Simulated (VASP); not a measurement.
# NbSiN3 (Cm) in VASP: relaxation of cell and atoms with PBE

Aim: the relaxation of cell and atoms of NbSiN3 with PBE.

All numbers are computed with VASP 6.6.1; they aren't measurements. Logs are shortened: lines on timing, memory, paths and dates and some standing lists are left out, and cuts for length are marked.

**1. Starting point**

It takes space group Cm (No. 8, monoclinic). Conventional cell: a = 5.459 Å, b = 9.992 Å, c = 5.192 Å, α = 90.00°, β = 96.39°, γ = 90.00°. Nb (site symmetry 1) has 4 N at 1.86 to 2.02 Å as nearest neighbours. Si (site symmetry 1) is surrounded by 4 N at 1.64 to 1.81 Å. N (site symmetry m) has 2 Si at 1.64 Å as nearest neighbours. N (site symmetry 1) is surrounded by 2 Si at 1.80 to 1.81 Å and 1 Nb at 2.02 Å. N (site symmetry m) has 2 Nb at 1.86 Å as nearest neighbours. N (site symmetry 1) has 1 Si at 1.78 Å and 2 Nb at 1.94 to 1.99 Å as nearest neighbours.

The cell was built by a generator and needn't be a form met in nature.

**2. Relaxation of cell and atoms, PBE**

File INCAR:

```
PREC     = Accurate       # precision mode
ENCUT    = 520            # plane-wave cutoff, eV
EDIFF    = 1E-6           # SCF threshold, eV
ISMEAR   = 0              # smearing method
SIGMA    = 0.03           # smearing width, eV
LREAL    = False          # projectors in reciprocal space
LASPH    = True           # aspherical terms in the spheres
NELM     = 120            # most SCF steps
ALGO     = Normal         # electronic algorithm
ISIF     = 3              # what is computed and relaxed
LWAVE    = False          # write WAVECAR
LCHARG   = False          # write CHGCAR
GGA      = PE             # functional
IBRION   = 2              # ionic algorithm
NSW      = 90             # ionic steps
EDIFFG   = -0.01          # ionic threshold
KPAR     = 4
```

File KPOINTS:

```
regular mesh
0
Gamma
  6 6 6
```

File POSCAR:

```
NbSiN3
1.0
    2.7294047000     -4.9960000000      0.0000000000
    2.7294047000      4.9960000000      0.0000000000
   -0.5779355500      0.0000000000      5.1595060300
Nb Si N
2 2 6
Direct
    0.3578242500      0.0105464300      0.3127117000
    0.0105464300      0.3578242500      0.3127117000
    0.9796236000      0.6653722000      0.7768083200
    0.6653722000      0.9796236000      0.7768083200
    0.8409879600      0.8409879600      0.6914942600
    0.8092424800      0.3064402400      0.6346317200
    0.3064402400      0.8092424800      0.6346317200
    0.2992257000      0.2992257000      0.2738734500
    0.6691917400      0.0611052700      0.1128850400
    0.0611052700      0.6691917400      0.1128850400
```

Potentials or basis: VASP PAW PBE potentials, release 64 (Nb_sv, Si, N).

Launch:

```console
$ cat potpaw_PBE.64/Nb_sv/POTCAR potpaw_PBE.64/Si/POTCAR potpaw_PBE.64/N/POTCAR > POTCAR
$ mpirun -np 4 vasp_std > vasp.out
```

OUTCAR:

```text
PREC = Accurate
   ENCUT = 520
   EDIFF = 1E-6
   ISMEAR = 0
   LREAL = False
   LASPH = True
   NELM = 120
   ISIF = 3
   GGA = PE
   IBRION = 2
   NSW = 90
   EDIFFG = -0.01

 ion  position               nearest neighbor table
   1  0.358  0.011  0.313-   8 1.86  10 1.94   9 1.99   7 2.02   4 2.97
   2  0.011  0.358  0.313-   8 1.86   9 1.94  10 1.99   6 2.02   3 2.97
   3  0.980  0.665  0.777-   5 1.64  10 1.78   7 1.80   6 1.81   2 2.97   4 3.14
   4  0.665  0.980  0.777-   5 1.64   9 1.78   6 1.80   7 1.81   1 2.97   3 3.14
   5  0.841  0.841  0.691-   3 1.64   4 1.64
   6  0.809  0.306  0.635-   4 1.80   3 1.81   2 2.02
   7  0.306  0.809  0.635-   3 1.80   4 1.81   1 2.02
   8  0.299  0.299  0.274-   1 1.86   2 1.86
   9  0.669  0.061  0.113-   4 1.78   2 1.94   1 1.99
  10  0.061  0.669  0.113-   3 1.78   1 1.94   2 1.99

  LATTYP: Found a base centered monoclinic cell.
 ALAT       =     5.4588094000
 B/A-ratio  =     1.8304357723
 C/A-ratio  =     0.9510816571
 COS(beta)  =    -0.1113175587

  Lattice vectors:

 A1 = (   2.7294047000,  -4.9960000000,   0.0000000000)
 A2 = (   2.7294047000,   4.9960000000,   0.0000000000)
 A3 = (  -0.5779355500,   0.0000000000,   5.1595060300)

Analysis of symmetry for initial positions (statically):
=====================================================================
 Subroutine PRICEL returns:
 Original cell was already a primitive cell.

 Routine SETGRP: Setting up the symmetry group for a
 base centered monoclinic supercell.

 Subroutine GETGRP returns: Found  2 space group operations
 (whereof  2 operations were pure point group operations)
 out of a pool of  4 trial point group operations.

The static configuration has the point symmetry C_1h.

Analysis of symmetry for dynamics (positions and initial velocities):
=====================================================================
 Subroutine PRICEL returns:
 Original cell was already a primitive cell.

 Routine SETGRP: Setting up the symmetry group for a
 base centered monoclinic supercell.

 Subroutine GETGRP returns: Found  2 space group operations
 (whereof  2 operations were pure point group operations)
 out of a pool of  4 trial point group operations.

The dynamic configuration has the point symmetry C_1h.

 Subroutine INISYM returns: Found  2 space group operations
 (whereof  2 operations are pure point group operations),
[... 128 lines left out ...]
   EFERMI_NEDOS =   21; number of points for ismear=-14 and -15
   IALGO  =     38    algorithm
   IMIX   =      4    mixing-type and parameters
     AMIX     =   0.40;   BMIX     =  1.00
     AMIX_MAG =   1.60;   BMIX_MAG =  1.00
  volume/ion in A,a.u.               =      14.07        94.96
  Fermi-wavevector in a.u.,A,eV,Ry     =   1.258999  2.379163 21.566296  1.585078
  Thomas-Fermi vector in A             =   2.392580
   LORBIT       =      0    0 simple, 1 ext, 2 COOP (PROOUT), +10 PAW based schemes
   GGA     = PE    functional components
   LHFCALC =     F    Hartree Fock is set to
   AEXX    =    0.0000 exact exchange contribution
   IVDW    =     0    specifies the selected vdW correction
   LEPSILON=     F    determine dielectric tensor
   LRPA    =     F    only Hartree local field effects (RPA)
 conjugate gradient relaxation of ions
 non-spin polarized calculation
 Gauss-broadening in eV      SIGMA  =   0.03
  energy-cutoff  :      520.00
  volume of cell :      140.71
 maximum number of plane-waves:      3813
   NGX = 21   NGY = 21   NGZ = 19

--------------------------------------- Ionic step        1  -------------------------------------------

 number of electron      63.9999997 magnetization

 Free energy of the ion-electron system (eV)
  ---------------------------------------------------
  ext. energy  EPLUGINS =         0.00000000
  ---------------------------------------------------
  free energy    TOTEN  =       -88.93870413 eV

  energy without entropy =      -88.93870413  energy(sigma->0) =      -88.93870413

------------------------ aborting loop because EDIFF is reached ----------------------------------------

  FORCE on cell =-STRESS in cart. coord.  units (eV):
  Direction    XX          YY          ZZ          XY          YZ          ZX
  --------------------------------------------------------------------------------------
  -------------------------------------------------------------------------------------
  Total        0.8994916      2.0945622      1.2995826      0.0000000      0.0000000     -0.3823587
  in kB       10.2418688     23.8492853     14.7974190      0.0000000      0.0000000     -4.3536455
  external PRESSURE =      16.2961910 kB  Pullay stress =       0.0000000 kB
[... 113 lines left out ...]
  FREE ENERGIE OF THE ION-ELECTRON SYSTEM (eV)
  ---------------------------------------------------
  free  energy   TOTEN  =       -88.9823299895 eV

  energy  without entropy=      -88.9823299895  energy(sigma->0) =      -88.98232999

[... ionic steps 4 to 60 ...]

--------------------------------------- Ionic step       61  -------------------------------------------

 number of electron      64.0000000 magnetization

------------------------ aborting loop because EDIFF is reached ----------------------------------------
[... 83 lines left out ...]
--------------------------------------- Ionic step       63  -------------------------------------------

 number of electron      64.0000000 magnetization

 Free energy of the ion-electron system (eV)
  ---------------------------------------------------
  ext. energy  EPLUGINS =         0.00000000
  ---------------------------------------------------
  free energy    TOTEN  =       -89.23170787 eV

  energy without entropy =      -89.23170787  energy(sigma->0) =      -89.23170787

 E-fermi :   5.0831     XC(G=0):  -9.9725

 val. band max:        4.7821603095   @ k =   0.0000   0.0000   0.1667
 cond. band min:       6.1674228345   @ k =  -0.3333   0.1667   0.0000
 fundamental gap:      1.3852625250
 Fermi energy:         5.0831193002

 k-point     1 :       0.0000    0.0000    0.0000
  band No.  band energies     occupation
      1     -50.5007      2.00000
      2     -50.4445      2.00000
      3     -26.8757      2.00000
      4     -26.8558      2.00000
      5     -26.6650      2.00000
      6     -26.5832      2.00000
[... 973 lines left out ...]
     37       8.3514      0.00000
     38       9.0196      0.00000

 [... further k-points ...]
[... 5 lines left out ...]
  --------------------------------------------------------------------------------------
  -------------------------------------------------------------------------------------
  Total        0.0078882     -0.0067921      0.0163053      0.0000000      0.0000000     -0.0089466
  in kB        0.0913985     -0.0786989      0.1889269      0.0000000      0.0000000     -0.1036625
  external PRESSURE =       0.0672089 kB  Pullay stress =       0.0000000 kB
[... 25 lines left out ...]
  FREE ENERGIE OF THE ION-ELECTRON SYSTEM (eV)
  ---------------------------------------------------
  free  energy   TOTEN  =       -89.2317078677 eV

  energy  without entropy=      -89.2317078677  energy(sigma->0) =      -89.23170787

 reached required accuracy - stopping structural energy minimisation
```

Run time: 28 min. Hardware: 4 MPI ranks of Intel Xeon 6975P-C (Granite Rapids), shared host; peak memory 0.49 GiB.

What came out:

| Property | Result |
| --- | --- |
| Free energy | -89.2317 eV |
| Relaxed volume | 13.83 Å³/atom |
| Relaxed cell | a = 5.700 Å, b = 5.700 Å, c = 5.218 Å, α = 94.53°, β = 94.53°, γ = 124.14° |
| Space group after relaxing (to 0.05 Å) | Cm (No. 8) |
| Energy gained by relaxing | 29.3 meV/atom |
| Ionic steps | 63 |
| Pressure after relaxing | 0.0 GPa |
| Largest force after relaxing | 0.008 eV/Å |
| Band gap on the k mesh | 1.39 eV, indirect (least direct gap 1.52 eV) |

Forces in eV/Å, atoms in the order of the input:
```
Nb   0.003  0.003 -0.004
Nb   0.003 -0.003 -0.004
Si   0.002  0.003 -0.002
Si   0.002 -0.003 -0.002
N   -0.007  0.000  0.002
N   -0.003 -0.001  0.000
N   -0.003  0.001  0.000
N    0.005  0.000  0.007
N   -0.001 -0.006  0.002
N   -0.001  0.006  0.002
```

The path:
| step | energy change (eV) | largest force (eV/Å) | pressure (GPa) | volume (Å³) |
| --- | --- | --- | --- | --- |
| 1 | 0.0000 | 0.9476 | 1.63 | 140.71 |
| 3 | -0.0436 | 0.3517 | -0.80 | 141.98 |
| 5 | -0.0792 | 0.4366 | 0.51 | 141.02 |
| 7 | -0.1157 | 0.6092 | 0.42 | 140.79 |
| 9 | -0.1782 | 0.3739 | -0.11 | 141.25 |
| 11 | -0.1880 | 0.3915 | -0.28 | 141.46 |
| 13 | -0.2434 | 0.5319 | 0.44 | 141.08 |
| 15 | -0.2565 | 0.2768 | -0.07 | 141.35 |
| 17 | -0.2641 | 0.2118 | 0.10 | 141.40 |
| 19 | -0.2700 | 0.2081 | -0.41 | 141.63 |
| 21 | -0.2758 | 0.1578 | 0.25 | 141.07 |
| 23 | -0.2807 | 0.1505 | -0.23 | 141.29 |
| 25 | -0.2827 | 0.1396 | -0.03 | 141.10 |
| 27 | -0.2845 | 0.0638 | -0.05 | 140.88 |
| 29 | -0.2852 | 0.0809 | 0.09 | 140.73 |
| 31 | -0.2860 | 0.0406 | -0.13 | 140.72 |
| 33 | -0.2865 | 0.0727 | 0.10 | 140.49 |
| 35 | -0.2874 | 0.0658 | 0.07 | 140.31 |
| 37 | -0.2879 | 0.0424 | -0.06 | 140.28 |
| 39 | -0.2885 | 0.0552 | -0.05 | 140.09 |
| 41 | -0.2890 | 0.0572 | 0.17 | 139.81 |
| 43 | -0.2899 | 0.0517 | -0.02 | 139.73 |
| 45 | -0.2901 | 0.0735 | -0.15 | 139.68 |
| 47 | -0.2911 | 0.0565 | -0.10 | 139.34 |
| 49 | -0.2912 | 0.0857 | -0.08 | 139.20 |
| 51 | -0.2922 | 0.0610 | 0.04 | 138.64 |
| 53 | -0.2927 | 0.0394 | 0.04 | 138.42 |
| 55 | -0.2928 | 0.0209 | -0.07 | 138.42 |
| 57 | -0.2929 | 0.0239 | 0.03 | 138.33 |
| 59 | -0.2929 | 0.0170 | 0.00 | 138.32 |
| 61 | -0.2930 | 0.0121 | 0.00 | 138.30 |
| 63 | -0.2930 | 0.0083 | 0.01 | 138.28 |

Final structure:
```yaml
crystal:
  lattice:
    - [2.66822, -5.03574, -0.08111]
    - [2.66822, 5.03574, -0.08111]
    - [-0.72297, 0.00000, 5.16753]
  atoms:
    - { symbol: Nb, position: [0.38778, 0.04356, 0.32612] }
    - { symbol: Nb, position: [0.04356, 0.38778, 0.32612] }
    - { symbol: Si, position: [0.97068, 0.65584, 0.77990] }
    - { symbol: Si, position: [0.65584, 0.97068, 0.77990] }
    - { symbol: N, position: [0.85367, 0.85367, 0.70639] }
    - { symbol: N, position: [0.75688, 0.28350, 0.62780] }
    - { symbol: N, position: [0.28350, 0.75688, 0.62780] }
    - { symbol: N, position: [0.30473, 0.30473, 0.24999] }
    - { symbol: N, position: [0.66574, 0.07718, 0.10771] }
    - { symbol: N, position: [0.07718, 0.66574, 0.10771] }
```

A k mesh can miss the band edges. A hybrid or GW would open this gap; PBE tends to underestimate it.
